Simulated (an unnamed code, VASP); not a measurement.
# W2N: VASP beside the unnamed code, part 2 of 2

Wanted: the spread between two codes on one cell, functional and k mesh. The cell is taken from a series of runs on this material, whose earlier steps may have relaxed, scaled, displaced or heated it; both programs get it as it stands.

VASP 6.6.1 and the unnamed code.

So far: Starting point; VASP: zone-centre phonons, PBE.

## (3) the unnamed code: zone-centre phonons, PBE

Level of this step: the unnamed code beside VASP: Kohn-Sham DFT, plane waves, PBE (unnamed code).

The unnamed code runs on its PAW soft_1 files.

The same cell, functional, mesh and smearing now go to the unnamed code, which takes its cutoff from its data sets.

input.yaml reads:

```yaml
crystal:
  lattice:
    - [2.7796736243, 0.0, 0.0]
    - [-1.3898368121, 2.479486012, 0.0]
    - [0.0, 0.0, 29.6237063742]
  atoms:
    - { symbol: "N", position: [0.0, 0.0, 0.3375674831] }
    - { symbol: W, position: [0.3286251685, 0.6572503371, 0.3854630546] }
    - { symbol: W, position: [0.6713748315, 0.3427496629, 0.2896719116] }
  periodic: [true, true, false]
kpoints:
  mp_grid: { grid: [18, 18, 1] }
hamiltonian:
  xc: pbe
  pseudopotentials: { kind: paw, paw: { folder: soft_1 } }
scf:
  occupations: { method: methfessel_paxton, width: 0.2 }
output:
  eigenvalues: true
phonons:
  method: dfpt
```

The run is started by

```console
> dft run input.yaml --threads 4 --pin off --max-ram 16384MiB --backend cpu --events-out ev --progress --plain --runs-dir out
```

Numbers of over 12 decimals in the logs are rounded to 6 here.

Output:

```text
Warning: crystal.symmetry: narrowed to the stabiliser of the run's FFT grids — unitary ops 4 → 2. A phonons.method: dfpt run fills in the rows of the dynamical matrix that it does not solve by its symmetry operations, which is exact only for operations that map its FFT grids onto themselves: filled in by any other, the frequencies could depend on the order in which like atoms are typed, or, by more than the grids' own error, on where the crystal sits among the grids' points. Excluded: 2 operations. The run can therefore solve more perturbations, solve them on more k-points, or both, and cost more. [rest of the remark cut]
Engine: dft, aarch64-unknown-linux-gnu
Pseudopotentials: kind: paw
Pseudopotential: N, paw, valence charge 5, recommended cutoff 420 eV (normal), soft_1/N.paw
Pseudopotential: W, paw, valence charge 14, recommended cutoff 420 eV (normal), soft_1/W.paw
Functional definition: PBE
  parameter kappa = 0.804
  parameter beta = 0.066725
  exchange = pbe_x(kappa = kappa, mu = beta*pi^2/3)
  correlation = pbe_c(beta = beta)
Crystal: 3 atoms, lattice volume = 204.171 Å³
Basis set: ecut = 420 eV, 4031 PW (Γ), exchange–correlation on 40×40×400 points (8 copies of the dense FFT grid, shifted against one another)
Bands: 21, of which v1, the nominal top of the filled ones, is band 17 counted from 1 (16 counted from 0)
Symmetry: 4 space group operations
k-points: 91 of 324 (irreducible under 2 space group operations, time reversal used)
Non-local potential: N, projectors of the file, l = 0: 2, l = 1: 2, l = 2: 1
Non-local potential: W, projectors of the file, l = 0: 3, l = 1: 2, l = 2: 2, l = 3: 1
PAW form: soft (Blöchl's): semilocal exchange-correlation on the pseudo side does not see the compensation charge
PAW one-centre angular grid: N, 110 points (default); XC on 64 Gauss nodes
PAW one-centre angular grid: W, 590 points (default); XC on 64 Gauss nodes
Initial density: superposition of atomic densities (neutral atoms: chi_scale 0, normalization atom)
Initial wavefunctions: pseudopotential atomic-orbital guess
Functional: x = pbe(κ = 0.804, μ = 0.219515), c = pbe(β = 0.066725)
SCF iter   1: F=—  HF=-21154.804494 eV  |F-HF|=—  |Δ(HF+E_count)|=         —  Δρ=5.40e-2  dr2=8.04e0  ethr=3.10e-3  ⟨swp⟩=11.6  Hψ=15714  notcnv=0
preconditioner: auto → LDOS  [metal: Δε(μ)=0.019 eV  Ē_g=8.239 eV  σ=0.200 eV  W_gap=0.08  n_scr=18 (ndim 8)  ℏωp=10.7 eV  f_vac=0.739  D(μ)=2.09/eV (n_scr^D=12)  β→1.0]
SCF iter   2: F=—  HF=-21153.187439 eV  |F-HF|=—  |Δ(HF+E_count)|=    1.62e0  S|Δr|=    0.00e0  Δρ=2.73e-2  dr2=1.19e0  ethr=3.10e-3  ⟨swp⟩=11.6  Hψ=24262  notcnv=0
automatic band count: the SCF goes on with 25 bands, as 21 were too few: they end inside the smearing window of the response
SCF iter   3: F=—  HF=-21152.922301 eV  |F-HF|=—  |Δ(HF+E_count)|=   2.65e-1  S|Δr|=    0.00e0  Δρ=3.71e-3  dr2=3.02e-2  ethr=3.10e-3  ⟨swp⟩=3.4  Hψ=5624  notcnv=0  defer=170
SCF iter   4: F=—  HF=-21152.927378 eV  |F-HF|=—  |Δ(HF+E_count)|=   5.08e-3  S|Δr|=    0.00e0  Δρ=1.34e-3  dr2=6.45e-3  ethr=9.16e-5  ⟨swp⟩=3.1  Hψ=4385  notcnv=0  defer=170
SCF iter   5: F=—  HF=-21152.926023 eV  |F-HF|=—  |Δ(HF+E_count)|=   1.35e-3  S|Δr|=    0.00e0  Δρ=4.60e-4  dr2=3.02e-4  ethr=1.95e-5  ⟨swp⟩=3.8  Hψ=4590  notcnv=0  defer=170
SCF iter   6: F=—  HF=-21152.926133 eV  |F-HF|=—  |Δ(HF+E_count)|=   1.10e-4  S|Δr|=    0.00e0  Δρ=1.54e-4  dr2=6.01e-5  ethr=9.15e-7  ⟨swp⟩=3.4  Hψ=4714  notcnv=0  defer=170
SCF iter   7: F=—  HF=-21152.926127 eV  |F-HF|=—  |Δ(HF+E_count)|=   6.21e-6  S|Δr|=    0.00e0  Δρ=5.12e-5  dr2=6.67e-6  ethr=1.82e-7  ⟨swp⟩=4.1  Hψ=4526  notcnv=0  defer=170
SCF iter   8: F=—  HF=-21152.926131 eV  |F-HF|=—  |Δ(HF+E_count)|=   4.20e-6  S|Δr|=    0.00e0  Δρ=9.35e-6  dr2=4.85e-7  ethr=2.02e-8  ⟨swp⟩=3.5  Hψ=4489  notcnv=0  defer=170
SCF iter   9: F=—  HF=-21152.926103 eV  |F-HF|=—  |Δ(HF+E_count)|=   2.82e-5  S|Δr|=    0.00e0  Δρ=2.64e-6  dr2=2.68e-8  ethr=1.47e-9  ⟨swp⟩=3.8  Hψ=4363  notcnv=0  defer=170
SCF iter  10: F=—  HF=-21152.926103 eV  |F-HF|=—  |Δ(HF+E_count)|=   1.36e-8  S|Δr|=    0.00e0  Δρ=7.63e-7  dr2=8.59e-10  ethr=8.11e-11  ⟨swp⟩=4.0  Hψ=4767  notcnv=0  defer=170
SCF iter  11: F=—  HF=-21152.926103 eV  |F-HF|=—  |Δ(HF+E_count)|=   4.39e-9  S|Δr|=    0.00e0  Δρ=1.46e-7  dr2=2.57e-11  ethr=2.60e-12  ⟨swp⟩=4.0  Hψ=5130  notcnv=0  defer=170
SCF iter  12: F=-21152.926103 eV  HF=-21152.926103 eV  |F-HF|=7.28e-12  |Δ(HF+E_count)|=  1.78e-10  S|Δr|=    0.00e0  Δρ=2.75e-8  dr2=1.38e-12  ethr=1.00e-12  ⟨swp⟩=25.8  Hψ=20974  notcnv=0
SCF 1 converged in 12 iterations: F = -21152.926103 eV  dr2 = 1.38e-12
  greatest PAW one-centre occupation: 0.999 electrons in one spin orbital (limit 2), on the W atom at site 2 (counted from 0), in its partial waves of l = 0
DFPT response loops at Γ: preconditioner auto → none (partly filled bands, converged f_vac=0.742); β = 0.50; Broyden in place of MSR1
SCF converged after 12 iterations
Stability not checked: this state was not tested for a lower state beside it, because cold or Methfessel-Paxton smearing, or corrected tetrahedra, fill the levels in a way that the test cannot read (fill_not_monotonic; see scf.lower_state_search)
Free energy (F): -21152.926103 eV
Harris-Foulkes:  -21152.926103 eV  (|F-HF|=7.28e-12)
Internal energy: -21152.928018 eV  (E = F + TS)
E sigma→0 (E₀):  -21152.926582 eV
Entropy (-TS):   0.001915 eV (0.638 meV/atom)
Fermi energy:    -5.236241 eV
--- Per-component energies (eV) ---
  E_band       = -1033.656090
  E_kinetic    = 967.910050
  E_local      = -84332.001550  (includes V_loc(G=0)·N_el)
  E_nonlocal   = -15.297556
  E_hartree    = 41611.505043
  E_xc         = -591.146780
  E_vxc        = -533.203405  (∫ρ·V_xc dr)
  E_paw        = -17283.162905  (= ΣΔE_a)
  E_vpaw       = -344.074694  (= ΣTr[D̂ρ^β])
  E_aug_tail   = 0.001118  (compensation charges beyond the density's cutoff)
  E_ewald      = 38489.264562
  E_smearing   = 0.001915  (= −TS)
  E_closure    = -0.000000  (closes the sum)
  Σ components = -21152.926103   (vs F -21152.926103, Δ=0.00e0)
--- Band table (eV; the first three rows and the last of 91) ---
  k-point 0: bands = [... 13 lower, -6.7637, -6.6340, -6.5350, -6.1130, -5.9995, -4.8837, -4.3020, -3.9970, ... 4 higher]
  k-point 1: bands = [... 13 lower, -7.0203, -6.6500, -6.5912, -5.9268, -5.8928, -5.0381, -4.3934, -3.6970, ... 4 higher]
  k-point 2: bands = [... 13 lower, -7.5646, -6.8274, -6.4689, -5.6987, -5.5772, -5.2256, -4.4714, -3.4802, ... 4 higher]
  k-point 90: bands = [... 13 lower, -7.3142, -7.0469, -6.5349, -5.0075, -4.0466, -3.6141, -2.1951, -2.0702, ... 4 higher]
  ° read free of the cell's end (the report's vacuum.weakly_bound_levels)
--- Phonons (Γ-DFPT): 9 representative perturbations + reference, on 91 of 324 k-points (Σ response iterations 47) ---
  ASR residual: 8.358e-5 → 0.000e0 eV/Å²; symmetrization residual: 7.912e-6 eV/Å²
  The last average, over the group as it would stand without the narrowing to the FFT grids, took up to 1.763e-6 eV/Å² of the zone centre's force constants
  ASR residual per site (eV/Å²): 6.87e-5 8.28e-5 8.36e-5
  Γ frequencies (cm⁻¹): 0.00 0.00 0.00 76.12 90.01 137.18 248.97 302.28 591.48
  non-analytic LO–TO correction: not included (Born effective charges unavailable; polar crystals: no LO–TO splitting at Γ)
```

It took 2.2 min on 4 threads of Arm Neoverse V1, shared host; peak memory 1.4 GiB.

The column dr2 measures how far the density is from self-consistency, as an energy; F and HF (Harris–Foulkes) agree once it is small.

## (4) Differences

Known differences besides the potentials themselves: the unnamed code cuts the interaction across the vacuum, VASP repeats the sheet without a dipole correction; the data sets hold 33 valence electrons in the unnamed code (on its PAW soft_1 files) and 17 in VASP; the cutoff is 420 eV in the unnamed code and 600 eV in VASP. Total energies have different zeros and are not compared.

Compared:

```csv
quantity,unnamed code,VASP,difference
optical mode 1 (cm⁻¹),76.1,78.5,-3.03 %
optical mode 2 (cm⁻¹),90.0,92.1,-2.24 %
optical mode 3 (cm⁻¹),137.2,138.7,-1.08 %
optical mode 4 (cm⁻¹),249.0,265.2,-6.11 %
optical mode 5 (cm⁻¹),302.3,313.6,-3.61 %
optical mode 6 (cm⁻¹),591.5,606.3,-2.44 %
```

Modes are paired by rising frequency, not by their patterns, so a pair may set unlike modes beside each other; they are those without the splitting of longitudinal modes. Where the cell holds vacuum, a pressure given here is an average over it and none of the material.

## (5) Further runs

Further runs change the set-up of one program: the unnamed code's method, potentials or start, or VASP's data sets, cutoff or form of LDA. The table gives the unnamed code less VASP for each quantity, since a change that brings one quantity closer may part another.

```csv
run,optical mode 1 (%),optical mode 2 (%),optical mode 3 (%),optical mode 4 (%),optical mode 5 (%),optical mode 6 (%)
as above,-3.0,-2.2,-1.1,-6.1,-3.6,-2.4
VASP with the data sets N and W_sv,-1.3,-1.1,-1.2,-3.4,-2.1,-1.1
```

## (6) Results

| Property | Result |
| --- | --- |
| r.m.s. difference of the optical zone-centre modes, each program's sorted by frequency (zone-centre phonons, PBE) | 10 cm⁻¹ |
| difference in optical mode 4 (zone-centre phonons, PBE) | -6.1 % |

**Reading.** The r.m.s. difference of the optical zone-centre modes, each program's sorted by frequency is 10 cm⁻¹ (zone-centre phonons, PBE). The data sets hold unlike numbers of valence electrons (33 in the unnamed code and 17 in VASP), so part of the differences may come from the potentials. Among the rows given in per cent, the largest difference of the zone-centre phonons, PBE pair is in optical mode 4, -6.1 %. Zone-centre phonons, PBE, VASP with the data sets N and W_sv: the difference in optical mode 1 goes from -3.0 to -1.3 %; the difference in optical mode 2 goes from -2.2 to -1.1 %; the difference in optical mode 4 goes from -6.1 to -3.4 %; the difference in optical mode 5 goes from -3.6 to -2.1 %; the difference in optical mode 6 goes from -2.4 to -1.1 %. How closely two codes agree says nothing of how well the functional describes the real material.

[Lines on the potential files, build, host, timing and source positions are cut from VASP's logs without a mark.]

[Logs are printed without paths, hosts, clocks, repeated set-up lines and the standing remarks that a program may print on its own settings, such as how far it seeks lower states.]

[Hosts, paths, dates, database ids (printed as entryN), source tags and the programs' standing remarks are cut or masked in the printed files.]

[VASP runs that did not converge can be left out without a line of their own.]
